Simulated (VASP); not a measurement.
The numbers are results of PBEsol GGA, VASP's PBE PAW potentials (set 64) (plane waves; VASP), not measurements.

VASP ran on this input.

KPOINTS:
```
Automatic mesh
0
Gamma
19 19 11
0 0 0
```

### INCAR
```
! general
SYSTEM  = Be
PREC    = Accurate
ENCUT   = 500
LREAL   = .False.   ! projection in real space or not
LASPH   = .True.   ! aspherical one-centre terms

! electronic loop
EDIFF   = 1E-6   ! SCF stop (eV)
NELM    = 100
ALGO    = Normal

! smearing
ISMEAR  = 1   ! Methfessel-Paxton
SIGMA   = 0.1   ! width (eV)

! functional
GGA     = PS   ! PBEsol

! ions
IBRION  = 2   ! conjugate gradients
NSW     = 40
ISIF    = 3
EDIFFG  = -0.02
PSTRESS = 200   ! kbar

! output
LWAVE   = .False.
LCHARG  = .False.
```

### POSCAR
```
Be
1
    1.1007818496    -1.9066099178     0.0000000000
    1.1007818496     1.9066099178     0.0000000000
    0.0000000000     0.0000000000     3.4848303308
Be
2
Direct
  0.3333330000   0.6666670000   0.2500000000
  0.6666670000   0.3333330000   0.7500000000
```

POTCAR, in this order: Be (PBE.64 set). Program: vasp_std.

The resulting files:

File OSZICAR:
```
       N       E                     dE             d eps       ncg     rms          rms(c)
DAV:   1    -0.290242089197E+01   -0.29024E+01   -0.18345E+03  2898   0.543E+02
DAV:   2    -0.797804300897E+01   -0.50756E+01   -0.49494E+01  4440   0.666E+01
DAV:   3    -0.800688797583E+01   -0.28845E-01   -0.28840E-01  3786   0.454E+00
DAV:   4    -0.800692228513E+01   -0.34309E-04   -0.34310E-04  4266   0.129E-01
DAV:   5    -0.800692230286E+01   -0.17722E-07   -0.17026E-07  3756   0.133E-03    0.134E+00
DAV:   6    -0.797947781599E+01    0.27444E-01   -0.36102E-03  3186   0.932E-01    0.817E-01
DAV:   7    -0.796853084470E+01    0.10947E-01   -0.46567E-03  3156   0.936E-01    0.181E-02
DAV:   8    -0.796852673339E+01    0.41113E-05   -0.14351E-05  4548   0.386E-02    0.790E-03
DAV:   9    -0.796852744184E+01   -0.70846E-06   -0.55390E-07  3114   0.679E-03
   1 F= -.61425553E+01 E0= -.61425391E+01  d E =-.614256E+01
       N       E                     dE             d eps       ncg     rms          rms(c)
DAV:   1    -0.787723449882E+01    0.91292E-01   -0.11971E-01  3054   0.476E+00    0.148E-01
DAV:   2    -0.787692744121E+01    0.30706E-03   -0.16495E-04  4494   0.156E-01    0.918E-02
DAV:   3    -0.787677022611E+01    0.15722E-03   -0.82223E-05  3216   0.165E-01    0.320E-03
DAV:   4    -0.787676845557E+01    0.17705E-05   -0.30420E-07  3210   0.820E-03    0.114E-03
DAV:   5    -0.787676795670E+01    0.49887E-06   -0.63004E-08  1902   0.388E-03
   2 F= -.61690090E+01 E0= -.61689999E+01  d E =-.264537E-01
       N       E                     dE             d eps       ncg     rms          rms(c)
DAV:   1    -0.789168254055E+01   -0.14914E-01   -0.17882E-03  3060   0.575E-01    0.186E-02
DAV:   2    -0.789167518502E+01    0.73555E-05   -0.26795E-06  4518   0.196E-02    0.116E-02
DAV:   3    -0.789166885990E+01    0.63251E-05   -0.13258E-06  3126   0.211E-02    0.409E-04
DAV:   4    -0.789166890237E+01   -0.42477E-07   -0.48046E-09  1656   0.106E-03
   3 F= -.61695835E+01 E0= -.61695734E+01  d E =-.270282E-01
       N       E                     dE             d eps       ncg     rms          rms(c)
DAV:   1    -0.789369825006E+01   -0.20294E-02   -0.35693E-05  3090   0.813E-02    0.263E-03
DAV:   2    -0.789369785208E+01    0.39798E-06   -0.52188E-08  3138   0.277E-03
   4 F= -.61695743E+01 E0= -.61695641E+01  d E =-.270190E-01
       N       E                     dE             d eps       ncg     rms          rms(c)
DAV:   1    -0.789348653529E+01    0.21171E-03   -0.71049E-04  3654   0.183E-01    0.100E-02
DAV:   2    -0.789348564037E+01    0.89491E-06   -0.29659E-06  3462   0.162E-02
   5 F= -.61696390E+01 E0= -.61696281E+01  d E =-.647163E-04
```

### OUTCAR
```
------------------------ aborting loop because EDIFF is reached ----------------------------------------
  FORCE on cell =-STRESS in cart. coord.  units (eV):
  Direction    XX          YY          ZZ          XY          YZ          ZX
  --------------------------------------------------------------------------------------
  Total        1.7071057      1.7071053      1.7067153     -0.0000000      0.0000000      0.0000000
  in kB      198.0577212    198.0576808    198.0124324     -0.0000000      0.0000000      0.0000000
  external PRESSURE =      -1.9573886 kB  Pullay stress =     200.0000000 kB
  volume of cell :       13.81
      direct lattice vectors                 reciprocal lattice vectors
     1.079099384 -1.869054769 -0.000000000     0.463349352 -0.267514900  0.000000000
     1.079099384  1.869054769  0.000000000     0.463349352  0.267514900  0.000000000
    -0.000000000 -0.000000000  3.423463795    -0.000000000 -0.000000000  0.292101819
 POSITION                                       TOTAL-FORCE (eV/Angst)
 -----------------------------------------------------------------------------------
      1.07910      0.62302      0.85587         0.000000     -0.000000      0.000000
      1.07910     -0.62302      2.56760        -0.000000      0.000000      0.000000
 -----------------------------------------------------------------------------------
    total drift:                                0.000000     -0.000004      0.000005
  FREE ENERGIE OF THE ION-ELECTRON SYSTEM (eV)
  ---------------------------------------------------
  free  energy   TOTEN  =        -7.8934856404 eV

  energy  without entropy=       -7.8934528334  energy(sigma->0) =       -7.89347470
  enthalpy is  TOTEN    =        -6.1696390240 eV   P V=        1.7238466164

 reached required accuracy - stopping structural energy minimisation
```
(Selected blocks of OUTCAR.)

File CONTCAR:
```
Be
   1.00000000000000
     1.0790993843237033   -1.8690547693785311   -0.0000000000000000
     1.0790993843237033    1.8690547693785311    0.0000000000000000
    -0.0000000000000000   -0.0000000000000000    3.4234637945746225
  Be
     2
Direct
     0.3333330000000032    0.6666669999999968    0.2500000000000000
     0.6666669999999968    0.3333330000000032    0.7500000000000000
```

OUTCAR:
```
 val. band max:        8.1542218526   @ k =   0.3158   0.1053   0.0000

 cond. band min:       8.3491621385   @ k =   0.3158   0.3158   0.4545


 Fermi energy:         8.1666009258

 k-point     1 :       0.0000    0.0000    0.0000
  band No.  band energies     occupation
      1      -3.9162      2.00000
      2       3.1276      2.00000
      3       9.6689     -0.00000
      4      26.1111      0.00000
      5      26.1111      0.00000
      6      29.1956      0.00000

 k-point     2 :       0.0526    0.0000    0.0000
  band No.  band energies     occupation
      1      -3.8328      2.00000
      2       3.2429      2.00000
      3       9.6829     -0.00000
      4      25.3605      0.00000
      5      25.5183      0.00000
      6      29.2239      0.00000

 k-point     3 :       0.1053    0.0000    0.0000
  band No.  band energies     occupation
      1      -3.5825      2.00000
      2       3.5887      2.00000
      3       9.7202     -0.00000
      4      23.5203      0.00000
      5      24.3277      0.00000
      6      29.2374      0.00000

 k-point     4 :       0.1579    0.0000    0.0000
  band No.  band energies     occupation
      1      -3.1647      2.00000
      2       4.1641      2.00000
      3       9.7607     -0.00000
      4      21.2416      0.00000
      5      23.0572      0.00000
      6      29.0422      0.00000

 k-point     5 :       0.2105   -0.0000    0.0000
  band No.  band energies     occupation
      1      -2.5790      2.00000
      2       4.9672      2.00000
      3       9.7486     -0.00000
      4      18.9717      0.00000
      5      21.8766      0.00000
      6      27.5297      0.00000

 k-point     6 :       0.2632    0.0000    0.0000
  band No.  band energies     occupation
      1      -1.8261      2.00000
      2       5.9948      2.00000
      3       9.5529     -0.00000
      4      17.0399      0.00000
      5      20.8505      0.00000
      6      25.0647      0.00000
...
```

Energy and stress use the plane-wave basis of the starting cell. Be is a metal here: the space between the printed val. band max and cond. band min comes from the finite k-mesh and is no band gap.

The compound is Be in the hcp structure. This run relaxes it under an external pressure of 20 GPa. Symmetry was kept, so distortions that lower it aren't found.
